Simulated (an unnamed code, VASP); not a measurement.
**Cross-check of Te2Pd between VASP and the unnamed code**

Aim: how closely do two programs agree when they are given the same cell, functional and k mesh? The cell is taken from a series of runs on this material, whose earlier steps may have relaxed, scaled, displaced or heated it; both programs get it as it stands.

Program: the unnamed code. Level of theory: plane waves, with VASP 6.6.1 beside it; LDA. Results are calculated unless marked as measured.

## (1) Set-up

The cell holds 3 atoms: 1 Pd and 2 Te. Its edges and angles: a = 3.750 Å, b = 3.892 Å, c = 31.000 Å, α = 90.0°, β = 90.0°, γ = 118.8°. Vacuum lies along c.

## (2) the unnamed code: zone-centre phonons, LDA

The unnamed code runs on its PAW soft_1 files.

Second derivatives magnify differences that forces hide, and they need a tight electronic threshold.

input.yaml reads:

```yaml
crystal:
  lattice:
    - [3.7503792358, 0.0, 0.0]
    - [-1.8751896179, 3.4103198766, 0.0]
    - [0.0, 0.0, 31.0]
  atoms:
    - { symbol: Pd, position: [0.3395737581, 0.6791475163, 0.3225806452] }
    - { symbol: Te, position: [0.6635464543, 0.3270929086, 0.3704593784] }
    - { symbol: Te, position: [0.6635464543, 0.3270929086, 0.274701912] }
  periodic: [true, true, false]
kpoints:
  mp_grid: { grid: [15, 15, 1] }
hamiltonian:
  xc: lda
  pseudopotentials: { kind: paw, paw: { folder: soft_1 }, xc_functional: pbe }
scf:
  occupations: { method: methfessel_paxton, width: 0.2 }
output:
  eigenvalues: true
phonons:
  method: dfpt
```

Launch:

```console
$ dft run input.yaml --threads 4 --pin off --max-ram 16384MiB --backend cpu --events-out ev --progress --plain --runs-dir out
```

Numbers of over 12 decimals in the logs are rounded to 6 here.

The log of the run:

```text
Warning: crystal.symmetry: narrowed to the stabiliser of the run's FFT grids — unitary ops 4 → 2. A phonons.method: dfpt run fills in the rows of the dynamical matrix that it does not solve by its symmetry operations, which is exact only for operations that map its FFT grids onto themselves: filled in by any other, the frequencies could depend on the order in which like atoms are typed, or, by more than the grids' own error, on where the crystal sits among the grids' points. Excluded: 2 operations. The run can therefore solve more perturbations, solve them on more k-points, or both, and cost more. [rest of the remark cut]
Engine: dft, aarch64-unknown-linux-gnu
Pseudopotentials: kind: paw
Pseudopotential: Pd, paw, valence charge 18, recommended cutoff 420 eV (normal), soft_1/Pd.paw
Pseudopotential: Te, paw, valence charge 16, recommended cutoff 420 eV (normal), soft_1/Te.paw
Functional definition: SPW92
  exchange = slater_x
  correlation = pw_c
Crystal: 3 atoms, lattice volume = 396.490 Å³
Basis set: ecut = 420 eV, 7775 PW (Γ), exchange–correlation on 54×54×432 points (8 copies of the dense FFT grid, shifted against one another)
Bands: 30, of which v1, the nominal top of the filled ones, is band 25 counted from 1 (24 counted from 0)
Symmetry: 4 space group operations
k-points: 64 of 225 (irreducible under 2 space group operations, time reversal used)
Non-local potential: Pd, projectors of the file, l = 0: 2, l = 1: 2, l = 2: 2, l = 3: 1
Non-local potential: Te, projectors of the file, l = 0: 2, l = 1: 2, l = 2: 2, l = 3: 1
PAW form: soft (Blöchl's): semilocal exchange-correlation on the pseudo side does not see the compensation charge
PAW frozen core: Pd, regenerated for the run's functional, and the local potential with it (the file was generated under x = pbe(κ = 0.804, μ = 0.219515), c = pbe(β = 0.066725))
PAW frozen core: Te, regenerated for the run's functional, and the local potential with it (the file was generated under x = pbe(κ = 0.804, μ = 0.219515), c = pbe(β = 0.066725))
PAW one-centre angular grid: Pd, 590 points (default); XC on 64 Gauss nodes
PAW one-centre angular grid: Te, 590 points (default); XC on 64 Gauss nodes
Initial density: superposition of atomic densities (neutral atoms: chi_scale 0, normalization atom)
Initial wavefunctions: pseudopotential atomic-orbital guess
Functional: x = slater, c = lda
SCF iter   1: F=—  HF=-20502.173002 eV  |F-HF|=—  |Δ(HF+E_count)|=         —  Δρ=5.99e-2  dr2=2.18e1  ethr=3.10e-3  ⟨swp⟩=16.4  Hψ=14368  notcnv=0
preconditioner: auto → LDOS  [metal: Δε(μ)=0.020 eV  Ē_g=7.832 eV  σ=0.200 eV  W_gap=0.08  n_scr=40 (ndim 8)  ℏωp=8.7 eV  f_vac=0.769  D(μ)=2.48/eV (n_scr^D=10)  β→1.0]
SCF iter   2: F=—  HF=-20499.781898 eV  |F-HF|=—  |Δ(HF+E_count)|=    2.39e0  S|Δr|=    0.00e0  Δρ=1.92e-2  dr2=1.47e0  ethr=3.10e-3  ⟨swp⟩=4.0  Hψ=5447  notcnv=0  defer=2
SCF iter   3: F=—  HF=-20499.423727 eV  |F-HF|=—  |Δ(HF+E_count)|=   3.58e-1  S|Δr|=    0.00e0  Δρ=1.34e-2  dr2=7.13e-1  ethr=2.93e-3  ⟨swp⟩=4.0  Hψ=5388  notcnv=0  defer=2
SCF iter   4: F=—  HF=-20499.284192 eV  |F-HF|=—  |Δ(HF+E_count)|=   1.40e-1  S|Δr|=    0.00e0  Δρ=5.65e-3  dr2=1.36e-1  ethr=1.43e-3  ⟨swp⟩=3.3  Hψ=4424  notcnv=0  defer=2
SCF iter   5: F=—  HF=-20499.260357 eV  |F-HF|=—  |Δ(HF+E_count)|=   2.38e-2  S|Δr|=    0.00e0  Δρ=1.23e-3  dr2=9.20e-3  ethr=2.71e-4  ⟨swp⟩=2.6  Hψ=3426  notcnv=0  defer=2
SCF iter   6: F=—  HF=-20499.259050 eV  |F-HF|=—  |Δ(HF+E_count)|=   1.31e-3  S|Δr|=    0.00e0  Δρ=4.34e-4  dr2=9.67e-4  ethr=1.84e-5  ⟨swp⟩=2.0  Hψ=3060  notcnv=0  defer=3
SCF iter   7: F=—  HF=-20499.258859 eV  |F-HF|=—  |Δ(HF+E_count)|=   1.90e-4  S|Δr|=    0.00e0  Δρ=4.37e-5  dr2=1.98e-5  ethr=1.93e-6  ⟨swp⟩=3.7  Hψ=4285  notcnv=0  defer=3
SCF iter   8: F=—  HF=-20499.258878 eV  |F-HF|=—  |Δ(HF+E_count)|=   1.86e-5  S|Δr|=    0.00e0  Δρ=2.60e-5  dr2=3.30e-6  ethr=3.95e-8  ⟨swp⟩=3.2  Hψ=3505  notcnv=0  defer=3
SCF iter   9: F=—  HF=-20499.258954 eV  |F-HF|=—  |Δ(HF+E_count)|=   7.63e-5  S|Δr|=    0.00e0  Δρ=6.95e-6  dr2=2.31e-7  ethr=6.59e-9  ⟨swp⟩=3.2  Hψ=3548  notcnv=0  defer=3
SCF iter  10: F=—  HF=-20499.258954 eV  |F-HF|=—  |Δ(HF+E_count)|=   8.70e-8  S|Δr|=    0.00e0  Δρ=1.84e-6  dr2=2.30e-8  ethr=4.61e-10  ⟨swp⟩=3.0  Hψ=4150  notcnv=0  defer=3
SCF iter  11: F=—  HF=-20499.258954 eV  |F-HF|=—  |Δ(HF+E_count)|=   4.85e-8  S|Δr|=    0.00e0  Δρ=7.34e-7  dr2=2.93e-9  ethr=4.60e-11  ⟨swp⟩=3.2  Hψ=3877  notcnv=0  defer=3
SCF iter  12: F=—  HF=-20499.258954 eV  |F-HF|=—  |Δ(HF+E_count)|=   3.49e-9  S|Δr|=    0.00e0  Δρ=3.04e-7  dr2=5.20e-10  ethr=5.85e-12  ⟨swp⟩=3.1  Hψ=3963  notcnv=0  defer=3
SCF iter  13: F=—  HF=-20499.258954 eV  |F-HF|=—  |Δ(HF+E_count)|=  5.46e-11  S|Δr|=    0.00e0  Δρ=9.73e-8  dr2=3.98e-11  ethr=1.04e-12  ⟨swp⟩=3.0  Hψ=3854  notcnv=0  defer=3
SCF iter  14: F=-20499.258954 eV  HF=-20499.258954 eV  |F-HF|=4.62e-10  |Δ(HF+E_count)|=   2.17e-9  S|Δr|=    0.00e0  Δρ=1.80e-8  dr2=1.10e-12  ethr=1.00e-12  ⟨swp⟩=16.5  Hψ=15444  notcnv=0
SCF 1 converged in 14 iterations: F = -20499.258954 eV  dr2 = 1.10e-12
  greatest PAW one-centre occupation: 0.999 electrons in one spin orbital (limit 2), on the Te atom at site 1 (counted from 0), in its partial waves of l = 2
DFPT response loops at Γ: preconditioner auto → none (partly filled bands, converged f_vac=0.771); β = 0.50; Broyden in place of MSR1
SCF converged after 14 iterations
Stability not checked: this state was not tested for a lower state beside it, because cold or Methfessel-Paxton smearing, or corrected tetrahedra, fill the levels in a way that the test cannot read (fill_not_monotonic; see scf.lower_state_search)
Free energy (F): -20499.258954 eV
Harris-Foulkes:  -20499.258954 eV  (|F-HF|=4.62e-10)
Internal energy: -20499.252325 eV  (E = F + TS)
E sigma→0 (E₀):  -20499.257297 eV
Entropy (-TS):   -0.006629 eV (-2.210 meV/atom)
Fermi energy:    -4.326424 eV
Step filling:    the computed levels leave a gap of 0.0202 eV = 0.1 smearing widths at the electron count; against every level under it full and every level over it empty, smearing changes F+E_penalty+E_count by -2.182 meV and its σ→0 estimate by -0.525 meV
--- Per-component energies (eV) ---
  E_band       = -1550.623469
  E_kinetic    = 796.947589
  E_local      = -116523.038425  (includes V_loc(G=0)·N_el)
  E_nonlocal   = 518.229133
  E_hartree    = 57630.653309
  E_xc         = -382.371319
  E_vxc        = -380.867532  (∫ρ·V_xc dr)
  E_paw        = -12719.400453  (= ΣΔE_a)
  E_vpaw       = -1223.201348  (= ΣTr[D̂ρ^β])
  E_aug_tail   = 0.000335  (compensation charges beyond the density's cutoff)
  E_ewald      = 50177.689487
  E_core_change = 2.038019  (= ΣΔE_core)
  E_smearing   = -0.006629  (= −TS)
  E_closure    = -0.000000  (closes the sum)
  Σ components = -20499.258954   (vs F -20499.258954, Δ=0.00e0)
--- Band table (eV; the first three rows and the last of 64) ---
  k-point 0: bands = [... 21 lower, -6.8489, -5.2766, -3.7052, -3.2423, -3.2280, -3.1668, -1.0744 (-1.0745°), -0.5074, ... 1 higher]
  k-point 1: bands = [... 21 lower, -6.8793, -5.2222, -4.0485, -3.5010, -3.3547, -3.1559, -0.8380 (-0.8383°), -0.3625, ... 1 higher]
  k-point 2: bands = [... 21 lower, -6.9826, -5.1178, -4.7362, -4.0439, -3.6883, -3.1264, -0.5585 (-0.5591°), -0.0768, ... 1 higher]
  k-point 63: bands = [... 21 lower, -7.8187, -6.6965, -6.6594, -5.9232, -4.1110, -3.0796, -0.4938, 1.2033, ... 1 higher]
  ° read free of the cell's end (the report's vacuum.weakly_bound_levels)
--- Phonons (Γ-DFPT): 9 representative perturbations + reference, on 64 of 225 k-points (Σ response iterations 45) ---
  ASR residual: 6.970e-5 → 0.000e0 eV/Å²; symmetrization residual: 3.225e-5 eV/Å²
  The last average, over the group as it would stand without the narrowing to the FFT grids, took up to 6.166e-6 eV/Å² of the zone centre's force constants
  ASR residual per site (eV/Å²): 6.97e-5 3.14e-5 2.42e-5
  Γ frequencies (cm⁻¹): 0.00 0.00 0.00 95.91 99.18 147.90 147.94 153.83 163.12
  non-analytic LO–TO correction: not included (Born effective charges unavailable; polar crystals: no LO–TO splitting at Γ)
```

Elapsed: 5.4 min, on 4 threads of Arm Neoverse V1, shared host; peak memory 2.4 GiB.

The column dr2 measures how far the density is from self-consistency, as an energy; F and HF (Harris–Foulkes) agree once it is small.

[end of part 1 of 2]

[Lines on the potential files, build, host, timing and source positions are cut from VASP's logs without a mark.]

[Logs are printed without paths, hosts, clocks, repeated set-up lines and the standing remarks that a program may print on its own settings, such as how far it seeks lower states.]

[Hosts, paths, dates, database ids (printed as entryN), source tags and the programs' standing remarks are cut or masked in the printed files.]

[VASP runs that did not converge can be left out without a line of their own.]
